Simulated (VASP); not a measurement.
# A vacancy on the Ba site in a supercell of Ba2H3NO6, part 2 of 13

Wanted: what a vacancy on the Ba site costs in Ba2H3NO6 and how the lattice relaxes round it. The start is a cell from a database of measured crystal structures.

VASP 6.6.1, plane waves and PAW; the level of theory is named at each step.

So far. Step 3 (Going on with the relaxation): The run ended after 3 ionic steps, 0.000 eV below its first step, once forces and stress met EDIFFG = -0.03. The relaxed cell has a = 6.810, c = 3.729 Å (conventional setting).

### Step 4. The host's dielectric tensor, for the charge correction

Level of this step: LDA; plane waves and PAW (Ba_sv, O, N, H) (VASP).

Charged cells interact with their images through the host's screening, so the correction needs its dielectric constant.

INCAR reads:

```
SYSTEM = Ba2H3NO6
PREC = Accurate
ENCUT = 400
EDIFF = 1E-08
NELM = 120
ISMEAR = 0
SIGMA = 0.05
LREAL = .FALSE.
ALGO = Normal
GGA = CA
NBANDS = 44
LWAVE = .FALSE.
LCHARG = .FALSE.
KPAR = 4
LEPSILON = .TRUE.
IBRION = 8
NSW = 1
```

POSCAR reads:

```
Ba2H3NO6
1.0
    6.8103395504      0.0000000000      0.0000000000
   -3.4051697752      5.8979270590      0.0000000000
    0.0000000000      0.0000000000      3.7286540622
Ba O N H
2 6 1 3
Direct
    0.6666666667      0.3333333333      0.0000000000
    0.3333333333      0.6666666667      0.0000000000
    0.0000000000      0.4463000754      0.5000000000
    0.5536999246      0.5536999246      0.5000000000
    0.4463000754      0.0000000000      0.5000000000
    0.8155368401      0.0000000000      0.0000000000
    0.0000000000      0.8155368401      0.0000000000
    0.1844631599      0.1844631599      0.0000000000
    0.0000000000      0.0000000000      0.0000000000
    0.0000000000      0.3022213261      0.5000000000
    0.6977786739      0.6977786739      0.5000000000
    0.3022213261      0.0000000000      0.5000000000
```

KPOINTS reads:

```
Automatic mesh
0
Gamma
4 4 6
0 0 0
```

The projector-augmented-wave data sets are Ba_sv, O, N and H (LDA family, release 64).

Run with:

```bash
$ mpirun -np 4 vasp_std
```

What it wrote:

```text
[... set-up lines as in an earlier step ...]
 entering main loop
       N       E                     dE             d eps       ncg     rms          rms(c)
DAV:   1     0.345950731377E+03    0.34595E+03   -0.28339E+04  1408   0.110E+03
DAV:   2    -0.620309047930E+02   -0.40798E+03   -0.39179E+03  1888   0.275E+02
DAV:   3    -0.864840206530E+02   -0.24453E+02   -0.24285E+02  1764   0.709E+01
DAV:   4    -0.871638404440E+02   -0.67982E+00   -0.67897E+00  2248   0.976E+00
DAV:   5    -0.871695669995E+02   -0.57266E-02   -0.57258E-02  1696   0.964E-01    0.192E+01
DAV:   6    -0.779610433525E+02    0.92085E+01   -0.37017E+01  1532   0.293E+01    0.957E+00
DAV:   7    -0.775911771520E+02    0.36987E+00   -0.28986E+00  1940   0.785E+00    0.495E+00
DAV:   8    -0.772287856423E+02    0.36239E+00   -0.64908E-01  1704   0.439E+00    0.110E+00
DAV:   9    -0.771832449813E+02    0.45541E-01   -0.10981E-01  1784   0.185E+00    0.365E-01
DAV:  10    -0.771816815416E+02    0.15634E-02   -0.15012E-02  1780   0.607E-01    0.146E-01
DAV:  11    -0.771812272231E+02    0.45432E-03   -0.15555E-03  1932   0.228E-01    0.719E-02
DAV:  12    -0.771812287313E+02   -0.15082E-05   -0.54293E-04  1828   0.123E-01    0.387E-02
DAV:  13    -0.771812238929E+02    0.48384E-05   -0.60779E-05  1804   0.342E-02    0.157E-02
DAV:  14    -0.771812241393E+02   -0.24641E-06   -0.93700E-06  1764   0.139E-02    0.411E-03
DAV:  15    -0.771812242643E+02   -0.12502E-06   -0.69469E-07  1748   0.421E-03    0.142E-03
DAV:  16    -0.771812243005E+02   -0.36203E-07   -0.11840E-07  1688   0.150E-03    0.873E-04
DAV:  17    -0.771812242881E+02    0.12412E-07   -0.52794E-08  1564   0.107E-03    0.194E-04
DAV:  18    -0.771812242886E+02   -0.49295E-09   -0.39115E-09   916   0.292E-04
   1 F= -.77181224E+02 E0= -.77181224E+02  d E =-.161297E-19
 Linear response reoptimize wavefunctions to high precision
DAV:   1    -0.771812242886E+02    0.63665E-11   -0.56378E-10   916   0.126E-04
 Linear response G [H, r] |phi>, progress :
  Direction:   1
       N       E                     dE             d eps       ncg     rms
RMM:   1    -0.240248303225E+03   -0.24025E+03    0.75020E+02  3271   0.111E+02
RMM:   2    -0.230529060702E+03    0.97192E+01   -0.41003E+01  2556   0.235E+01
RMM:   3    -0.231680379442E+03   -0.11513E+01   -0.42285E+00  2949   0.513E+00
RMM:   4    -0.231819586655E+03   -0.13921E+00   -0.39314E-01  3111   0.133E+00
RMM:   5    -0.231836531458E+03   -0.16945E-01   -0.46147E-02  3182   0.418E-01
RMM:   6    -0.231839037921E+03   -0.25065E-02   -0.62360E-03  3239   0.145E-01
RMM:   7    -0.231839363961E+03   -0.32604E-03    0.13397E-03  3325   0.575E-02
RMM:   8    -0.231839400717E+03   -0.36756E-04   -0.45264E-03  3289   0.270E-02
RMM:   9    -0.231839407916E+03   -0.71991E-05   -0.27541E-03  3201   0.195E-02
RMM:  10    -0.231839413712E+03   -0.57959E-05   -0.52003E-03  3097   0.177E-02
RMM:  11    -0.231839413086E+03    0.62597E-06   -0.49473E-03  3037   0.175E-02
RMM:  12    -0.231839408570E+03    0.45162E-05   -0.33352E-03  2966   0.173E-02
RMM:  13    -0.231839403783E+03    0.47875E-05   -0.28096E-03  2959   0.171E-02
 Linear response G [H, r] |phi>, progress :
  Direction:   2
       N       E                     dE             d eps       ncg     rms
RMM:   1    -0.242137503913E+03   -0.24214E+03    0.73569E+02  3315   0.111E+02
RMM:   2    -0.230751092107E+03    0.11386E+02   -0.41608E+01  2575   0.237E+01
RMM:   3    -0.231938521599E+03   -0.11874E+01   -0.42384E+00  2959   0.516E+00
RMM:   4    -0.232082390239E+03   -0.14387E+00   -0.39656E-01  3127   0.134E+00
RMM:   5    -0.232100697248E+03   -0.18307E-01   -0.45697E-02  3188   0.415E-01
RMM:   6    -0.232103279194E+03   -0.25819E-02   -0.67225E-03  3212   0.146E-01
RMM:   7    -0.232103626985E+03   -0.34779E-03    0.15405E-02  3334   0.605E-02
RMM:   8    -0.232103676126E+03   -0.49141E-04   -0.43051E-03  3274   0.295E-02
RMM:   9    -0.232103684058E+03   -0.79318E-05   -0.12427E-03  3161   0.219E-02
RMM:  10    -0.232103684764E+03   -0.70621E-06   -0.19092E-03  3078   0.202E-02
RMM:  11    -0.232103685977E+03   -0.12131E-05   -0.13189E-03  2996   0.199E-02
RMM:  12    -0.232103684975E+03    0.10020E-05   -0.98946E-04  2955   0.197E-02
RMM:  13    -0.232103683555E+03    0.14203E-05   -0.16405E-03  2943   0.196E-02
 Linear response G [H, r] |phi>, progress :
  Direction:   3
       N       E                     dE             d eps       ncg     rms
RMM:   1    -0.228896923090E+03   -0.22890E+03    0.81776E+02  2944   0.106E+02
RMM:   2    -0.231478979037E+03   -0.25821E+01   -0.32142E+01  2440   0.183E+01
RMM:   3    -0.232718194431E+03   -0.12392E+01   -0.36994E+00  2838   0.409E+00
RMM:   4    -0.232860490038E+03   -0.14230E+00   -0.35491E-01  2974   0.106E+00
RMM:   5    -0.232877354885E+03   -0.16865E-01   -0.37749E-02  3049   0.333E-01
RMM:   6    -0.232880145761E+03   -0.27909E-02   -0.66148E-03  3073   0.118E-01
RMM:   7    -0.232880462499E+03   -0.31674E-03   -0.89815E-04  3157   0.522E-02
RMM:   8    -0.232880574213E+03   -0.11171E-03    0.54757E-04  3125   0.246E-02
RMM:   9    -0.232880580040E+03   -0.58270E-05   -0.41687E-04  3059   0.180E-02
RMM:  10    -0.232880583387E+03   -0.33471E-05    0.87240E-05  2966   0.165E-02
RMM:  11    -0.232880586726E+03   -0.33389E-05    0.35324E-04  2898   0.162E-02
RMM:  12    -0.232880589177E+03   -0.24506E-05    0.42505E-04  2852   0.160E-02
RMM:  13    -0.232880589960E+03   -0.78301E-06    0.47583E-04  2831   0.159E-02
 Linear response to external field (no local field effect), progress :
  Direction:   1
       N       E                     dE             d eps       ncg     rms          rms(c)
RMM:   1    -0.102105726578E+01   -0.10211E+01   -0.36913E+00  2840   0.368E+00
RMM:   2    -0.105498670068E+01   -0.33929E-01   -0.76759E-02  2888   0.733E-01
RMM:   3    -0.105825180557E+01   -0.32651E-02   -0.71705E-03  3134   0.187E-01
RMM:   4    -0.105862138249E+01   -0.36958E-03   -0.66333E-04  3188   0.536E-02
RMM:   5    -0.105865649347E+01   -0.35111E-04   -0.98466E-05  3186   0.184E-02
RMM:   6    -0.105866131641E+01   -0.48229E-05   -0.13588E-05  3153   0.650E-03
RMM:   7    -0.105866187646E+01   -0.56005E-06   -0.27242E-06  3172   0.302E-03
RMM:   8    -0.105866191036E+01   -0.33905E-07   -0.12758E-06  3086   0.149E-03
RMM:   9    -0.105866192828E+01   -0.17919E-07   -0.63861E-07  2852   0.113E-03
RMM:  10    -0.105866191530E+01    0.12983E-07   -0.63441E-07  2614   0.107E-03
RMM:  11    -0.105866191843E+01   -0.31299E-08    0.11105E-06  2335   0.106E-03
RMM:  12    -0.105866192149E+01   -0.30604E-08   -0.10989E-06  2206   0.106E-03
 change of polarisation eV/A/(eV/A) component  1 :     2.117    -0.048     0.004
[...]
RMM:  15    -0.357953576278E+00   -0.25764E-06   -0.10032E-07  6229   0.255E-04    0.198E-07
RMM:  16    -0.357954054148E+00   -0.47787E-06   -0.96327E-08  6244   0.255E-04    0.151E-07
RMM:  17    -0.357953948066E+00    0.10608E-06   -0.97251E-08  6421   0.255E-04    0.878E-08
 first order change of Fermi-energy   0.18490E-02
 force on displaced ion       6 direction 3 :   0.007   0.000  -2.767
 Born effective charge ion    6 direction 3 :  -0.000   0.000  -0.384
 Linear response progress:
  Degree of freedom:   8/ 11
       N       E                     dE             d eps       ncg     rms          rms(c)
RMM:   1    -0.207384085129E+00   -0.20738E+00    0.11070E+00  5601   0.238E+00
RMM:   2    -0.225591354961E+00   -0.18207E-01   -0.26486E-02  4411   0.562E-01    0.378E-01
RMM:   3    -0.223525805248E+00    0.20655E-02   -0.57355E-03  4375   0.203E-01    0.245E-01
RMM:   4    -0.222835036678E+00    0.69077E-03   -0.24949E-03  4534   0.133E-01    0.123E-01
RMM:   5    -0.222879557705E+00   -0.44521E-04   -0.14010E-03  4494   0.868E-02    0.222E-02
RMM:   6    -0.222957471613E+00   -0.77914E-04   -0.11318E-04  4653   0.180E-02    0.733E-03
RMM:   7    -0.223041811442E+00   -0.84340E-04   -0.12695E-04  4819   0.647E-03    0.170E-03
RMM:   8    -0.223024143555E+00    0.17668E-04   -0.88390E-05  5051   0.164E-03    0.549E-04
RMM:   9    -0.223022364171E+00    0.17794E-05   -0.92207E-05  5376   0.694E-04    0.165E-04
RMM:  10    -0.223023242671E+00   -0.87850E-06   -0.84355E-05  5455   0.395E-04    0.601E-05
RMM:  11    -0.223024764978E+00   -0.15223E-05   -0.84439E-05  5526   0.305E-04    0.204E-05
RMM:  12    -0.223023921691E+00    0.84329E-06   -0.85369E-05  5411   0.280E-04    0.808E-06
RMM:  13    -0.223024950675E+00   -0.10290E-05   -0.96151E-05  5436   0.272E-04    0.241E-06
RMM:  14    -0.223025218700E+00   -0.26802E-06   -0.99105E-05  5396   0.268E-04    0.135E-06
RMM:  15    -0.223025428918E+00   -0.21022E-06   -0.95498E-05  5202   0.266E-04    0.591E-07
RMM:  16    -0.223024958755E+00    0.47016E-06   -0.93812E-05  5144   0.265E-04    0.398E-07
RMM:  17    -0.223025066531E+00   -0.10778E-06   -0.92339E-05  5087   0.264E-04    0.272E-07
RMM:  18    -0.223024685845E+00    0.38069E-06   -0.90106E-05  5135   0.264E-04    0.192E-07
RMM:  19    -0.223024698992E+00   -0.13147E-07   -0.89018E-05  5172   0.263E-04    0.146E-07
RMM:  20    -0.223024456424E+00    0.24257E-06   -0.89750E-05  5249   0.263E-04    0.110E-07
RMM:  21    -0.223024180794E+00    0.27563E-06   -0.90112E-05  5329   0.263E-04    0.143E-07
RMM:  22    -0.223025028330E+00   -0.84754E-06   -0.89382E-05  5351   0.263E-04    0.832E-08
 first order change of Fermi-energy  -0.10975E+00
 force on displaced ion       9 direction 1 : -74.345   0.000   0.000
 Born effective charge ion    9 direction 1 :   2.950   0.000   0.000
 Linear response progress:
  Degree of freedom:   9/ 11
       N       E                     dE             d eps       ncg     rms          rms(c)
RMM:   1    -0.217307113431E+00   -0.21731E+00    0.13848E-01  3106   0.149E+00
RMM:   2    -0.212387892405E+00    0.49192E-02   -0.81450E-03  2506   0.246E-01    0.206E-01
RMM:   3    -0.212001520838E+00    0.38637E-03   -0.47333E-04  2739   0.628E-02    0.123E-01
RMM:   4    -0.211993162613E+00    0.83582E-05   -0.19983E-04  2806   0.534E-02    0.989E-03
RMM:   5    -0.211989332731E+00    0.38299E-05   -0.66096E-06  2890   0.827E-03    0.420E-03
RMM:   6    -0.211992000239E+00   -0.26675E-05   -0.65429E-07  2990   0.213E-03    0.129E-03
RMM:   7    -0.211983352697E+00    0.86475E-05   -0.11926E-07  3273   0.760E-04    0.151E-04
RMM:   8    -0.211983057601E+00    0.29510E-06    0.15217E-08  3364   0.309E-04    0.569E-05
RMM:   9    -0.211983871196E+00   -0.81359E-06   -0.19260E-07  3388   0.224E-04    0.182E-05
RMM:  10    -0.211984167855E+00   -0.29666E-06   -0.69305E-07  3465   0.198E-04    0.884E-06
RMM:  11    -0.211984350233E+00   -0.18238E-06   -0.34895E-08  3414   0.190E-04    0.167E-06
RMM:  12    -0.211984244210E+00    0.10602E-06   -0.67806E-08  3312   0.188E-04    0.103E-06
RMM:  13    -0.211984574335E+00   -0.33013E-06   -0.58454E-07  3226   0.187E-04    0.379E-07
RMM:  14    -0.211983573364E+00    0.10010E-05   -0.67867E-07  3186   0.186E-04    0.157E-07
RMM:  15    -0.211983860928E+00   -0.28756E-06   -0.65129E-07  3099   0.186E-04    0.799E-08
 first order change of Fermi-energy   0.51123E-02
 force on displaced ion       9 direction 3 :  -0.000   0.000 -25.649
 Born effective charge ion    9 direction 3 :   0.000   0.000   0.134
 Linear response progress:
  Degree of freedom:  10/ 11
       N       E                     dE             d eps       ncg     rms          rms(c)
RMM:   1    -0.173519784087E-01   -0.17352E-01    0.16196E-02  8274   0.583E-01
RMM:   2    -0.147548983328E-01    0.25971E-02   -0.21208E-03  6102   0.142E-01    0.163E-01
RMM:   3    -0.162799222948E-01   -0.15250E-02   -0.13583E-03  5933   0.104E-01    0.773E-02
RMM:   4    -0.145856427850E-01    0.16943E-02   -0.74119E-05  6533   0.248E-02    0.436E-02
RMM:   5    -0.154610417926E-01   -0.87540E-03   -0.39482E-05  6399   0.197E-02    0.586E-03
RMM:   6    -0.154952972810E-01   -0.34255E-04   -0.11135E-07  7084   0.474E-03    0.237E-03
RMM:   7    -0.155223854726E-01   -0.27088E-04   -0.71161E-08  6899   0.286E-03    0.155E-03
RMM:   8    -0.155359308781E-01   -0.13545E-04   -0.41110E-07  7260   0.133E-03    0.354E-04
RMM:   9    -0.155357020758E-01    0.22880E-06   -0.28507E-08  7540   0.490E-04    0.159E-04
RMM:  10    -0.155326860654E-01    0.30160E-05   -0.19699E-07  8102   0.213E-04    0.428E-05
RMM:  11    -0.155306496114E-01    0.20365E-05    0.70371E-09  8194   0.112E-04    0.188E-05
RMM:  12    -0.155309305718E-01   -0.28096E-06   -0.21418E-07  8141   0.830E-05    0.597E-06
RMM:  13    -0.155307336945E-01    0.19688E-06   -0.10280E-07  8109   0.744E-05    0.268E-06
RMM:  14    -0.155301488860E-01    0.58481E-06   -0.52734E-08  7923   0.717E-05    0.128E-06
RMM:  15    -0.155303730203E-01   -0.22413E-06   -0.28730E-08  7334   0.707E-05    0.348E-07
RMM:  16    -0.155302925722E-01    0.80448E-07   -0.11533E-08  6812   0.703E-05    0.140E-07
RMM:  17    -0.155306893847E-01   -0.39681E-06   -0.37862E-08  6583   0.700E-05    0.910E-08
 first order change of Fermi-energy   0.13148E+00
 force on displaced ion      10 direction 1 : -12.459  19.871   0.000
 Born effective charge ion   10 direction 1 :   0.234   0.038   0.000
 Linear response progress:
  Degree of freedom:  11/ 11
       N       E                     dE             d eps       ncg     rms          rms(c)
RMM:   1    -0.143424229271E-01   -0.14342E-01    0.12770E-02  5875   0.494E-01
RMM:   2    -0.133904827031E-01    0.95194E-03   -0.13869E-03  5043   0.104E-01    0.957E-02
RMM:   3    -0.134368486196E-01   -0.46366E-04   -0.35725E-05  5472   0.165E-02    0.578E-02
RMM:   4    -0.136079961114E-01   -0.17115E-03   -0.14150E-05  5150   0.154E-02    0.273E-03
RMM:   5    -0.136008017614E-01    0.71944E-05   -0.12130E-06  6109   0.241E-03    0.129E-03
RMM:   6    -0.135960805850E-01    0.47212E-05   -0.12466E-07  5930   0.110E-03    0.218E-04
RMM:   7    -0.135951160008E-01    0.96458E-06   -0.46508E-08  6456   0.342E-04    0.580E-05
RMM:   8    -0.135952527989E-01   -0.13680E-06   -0.40078E-08  6802   0.152E-04    0.258E-05
RMM:   9    -0.135952729860E-01   -0.20187E-07    0.25541E-08  6862   0.102E-04    0.810E-06
RMM:  10    -0.135952027156E-01    0.70270E-07   -0.20813E-08  6746   0.887E-05    0.298E-06
RMM:  11    -0.135953082888E-01   -0.10557E-06   -0.47245E-08  6600   0.848E-05    0.139E-06
RMM:  12    -0.135950822385E-01    0.22605E-06   -0.56731E-08  6267   0.836E-05    0.351E-07
RMM:  13    -0.135949929191E-01    0.89319E-07   -0.23988E-08  5892   0.832E-05    0.172E-07
RMM:  14    -0.135959501769E-01   -0.95726E-06   -0.22185E-08  5811   0.829E-05    0.125E-07
RMM:  15    -0.135951346315E-01    0.81555E-06   -0.25258E-08  5808   0.828E-05    0.866E-08
 first order change of Fermi-energy   0.66763E-03
 force on displaced ion      10 direction 3 :  -0.000   0.000  -0.809
 Born effective charge ion   10 direction 3 :   0.000  -0.000   0.418
 Born effective charges drift removed
 Linear response finished
```

Wall time 8.8 min (4 MPI ranks of Intel Xeon 6975P-C (Granite Rapids), shared host); peak memory 2.4 GiB.

(Continued in part 3 of 13.)

[Lines on the potential files, build, host, timing and source positions are cut from VASP's logs without a mark.]

[Logs are printed without paths, hosts, clocks, repeated set-up lines and the standing remarks that a program may print on its own settings, such as how far it seeks lower states.]

[Hosts, paths, dates, database ids (printed as entryN), source tags and the programs' standing remarks are cut or masked in the printed files.]

[In band tables of VASP the shares of atoms and orbitals are scaled to a sum of 1 inside the atoms' spheres.]

[Runs that stopped without an error message from VASP are left out.]
